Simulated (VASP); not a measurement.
All values below come from PBE GGA + U (Dudarev), VASP's PBE PAW potentials (set 64) (plane waves; VASP).

VASP ran on this input.

INCAR:
```
# general
SYSTEM    = MnPt3
PREC      = Accurate
ENCUT     = 400
LREAL     = .FALSE.
LASPH     = .TRUE.

# electronic loop
EDIFF     = 1E-6
NELM      = 100
ALGO      = Normal
LMAXMIX   = 6

# smearing
ISMEAR    = 1
SIGMA     = 0.1

# functional
GGA       = PE

# spin
ISPIN     = 2

# DFT+U
LDAU      = .TRUE.
LDAUTYPE  = 2
LDAUL     = 2 -1
LDAUU     = 8.0 0
LDAUJ     = 0 0
LDAUPRINT = 1

# ions
ISIF      = 2

# output
LWAVE     = .FALSE.
LCHARG    = .FALSE.
LORBIT    = 10
```

**KPOINTS**
```
Automatic mesh
0
G
  7 7 7
```

**POSCAR**
```
MnPt3
1
    3.9109600000     0.0000000000     0.0000000000
    0.0000000000     3.9109600000     0.0000000000
    0.0000000000     0.0000000000     3.9109600000
Mn Pt
1 3
Direct
  0.0000000000   0.0000000000   0.0000000000
  0.0000000000   0.5000000000   0.5000000000
  0.5000000000   0.0000000000   0.5000000000
  0.5000000000   0.5000000000   0.0000000000
```

POTCAR, in this order: Mn_pv Pt (PBE.64 set). Program: vasp_std. The INCAR's line for the spin-polarised start is left out here.

Question: What will the output report for the number of irreducible k-points (NKPTS), number of bands (NBANDS), largest plane-wave count, number of space-group operations, FFT grid (NGX, NGY, NGZ)?

Answer: 
```json
{
 "number of irreducible k-points (NKPTS)": "20",
 "number of bands (NBANDS)": "27",
 "largest_plane_wave_count": "1097",
 "number_of_space_group_operations": "48",
 "FFT grid (NGX, NGY, NGZ)": "28 × 28 × 28"
}
```

The structure comes from a computed database's MnPt3 entry (Pm-3m); how it stands against other phases isn't given here. The cell was not relaxed at this level. The run is one of a series of settings (LDAU = .TRUE., LDAUJ = 0 0, LDAUL = 2 -1, LDAUTYPE = 2, LDAUU = 8.0 0 against the base run), some of them coarse on purpose.
